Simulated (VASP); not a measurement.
OSZICAR of a VASP run on Ag$_{2}$O (cuprite):

OSZICAR:
```
       N       E                     dE             d eps       ncg     rms          rms(c)
DAV:   1     0.389794783251E+03    0.38979E+03   -0.28517E+04  1320   0.161E+03
DAV:   2     0.132534907786E+02   -0.37654E+03   -0.36495E+03  1479   0.350E+02
DAV:   3    -0.108004447226E+02   -0.24054E+02   -0.23768E+02  1479   0.837E+01
DAV:   4    -0.112036980145E+02   -0.40325E+00   -0.40222E+00  1463   0.116E+01
DAV:   5    -0.112086497949E+02   -0.49518E-02   -0.49484E-02  1518   0.126E+00    0.183E+01
DAV:   6    -0.653320102306E+01    0.46754E+01   -0.36896E+01  1649   0.399E+01    0.110E+01
DAV:   7    -0.582930637098E+01    0.70389E+00   -0.42378E+00  1507   0.156E+01    0.697E+00
DAV:   8    -0.589713608497E+01   -0.67830E-01   -0.16043E+00  1374   0.702E+00    0.258E+00
DAV:   9    -0.582125024272E+01    0.75886E-01   -0.29104E-01  1426   0.312E+00    0.400E-01
DAV:  10    -0.582210224187E+01   -0.85200E-03   -0.99643E-03  1340   0.695E-01    0.284E-01
DAV:  11    -0.582159112010E+01    0.51112E-03   -0.16273E-03  1463   0.252E-01    0.899E-02
DAV:  12    -0.582163723314E+01   -0.46113E-04   -0.13775E-04  1563   0.772E-02    0.322E-02
DAV:  13    -0.582162828292E+01    0.89502E-05   -0.61117E-05  1567   0.491E-02    0.634E-03
DAV:  14    -0.582162762769E+01    0.65523E-06   -0.39425E-06  1388   0.160E-02    0.221E-03
DAV:  15    -0.582162785059E+01   -0.22290E-06   -0.14149E-06  1446   0.644E-03    0.180E-03
DAV:  16    -0.582162780398E+01    0.46617E-07   -0.18625E-07   848   0.284E-03
   1 F= -.58216278E+01 E0= -.58216278E+01  d E =0.000000E+00
```

Question: Which electronic solver shows in the log?

Answer: It is blocked Davidson (ALGO = Normal, or the opening steps of other solvers). The INCAR had ALGO = Normal.

Question: Can the final energy be trusted as converged?

Answer: Self-consistency was reached. It stopped with EDIFF = 1E-7, NELM = 100 (vdW-DF2, plane waves, VASP's PBE PAW potentials (set 64)).

The compound is Ag2O in the cuprite structure. It was relaxed first, which changed the volume by +14 %.
